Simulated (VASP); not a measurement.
A convergence study with VASP on MoS2: one setting is varied, all else stays as given below, so the limit is that of these other settings.

```yaml
crystal:
  lattice:
    - [3.14420, 0.00000, 0.00000]
    - [-1.57210, 2.72296, 0.00000]
    - [0.00000, 0.00000, 23.27670]
  atoms:
    - { symbol: Mo, position: [0.66667, 0.33333, 0.63145] }
    - { symbol: Mo, position: [0.33333, 0.66667, 0.36855] }
    - { symbol: S, position: [0.66667, 0.33333, 0.43638] }
    - { symbol: S, position: [0.33333, 0.66667, 0.69927] }
    - { symbol: S, position: [0.33333, 0.66667, 0.56362] }
    - { symbol: S, position: [0.66667, 0.33333, 0.30073] }
```

Method: PBE GGA, VASP's PBE PAW potentials (set 64) (plane waves; VASP). The tightest run used: 600 eV cut-off, 8×8×1 Γ-centred mesh, Fermi-Dirac smearing of 0.010 eV, potentials Mo_sv S.

```json
[
 {"setting": "ENCUT = 150", "E (eV/atom)": "-6.3211", "largest force (eV/Å)": "0.590", "plane waves": "847"},
 {"setting": "ENCUT = 180", "E (eV/atom)": "-7.0563", "largest force (eV/Å)": "0.581", "plane waves": "1126"},
 {"setting": "ENCUT = 210", "E (eV/atom)": "-7.2022", "largest force (eV/Å)": "0.236", "plane waves": "1399"}
]
```

Q: These are the cheaper rows. Estimate the results at ENCUT = 600, and how far the last row shown lies from them.

A: 
```
quantity              tightest run  last row shown is off by
--------------------  ------------  ------------------------
E (eV/atom)                -7.2701                    0.0679
largest force (eV/Å)         0.201                     0.035
```

Left out are rungs that failed or repeat a setting and relaxations that didn't move; long series are thinned to 24 rows.

The cell is a sheet or thin cut with vacuum, built from a generated structure.
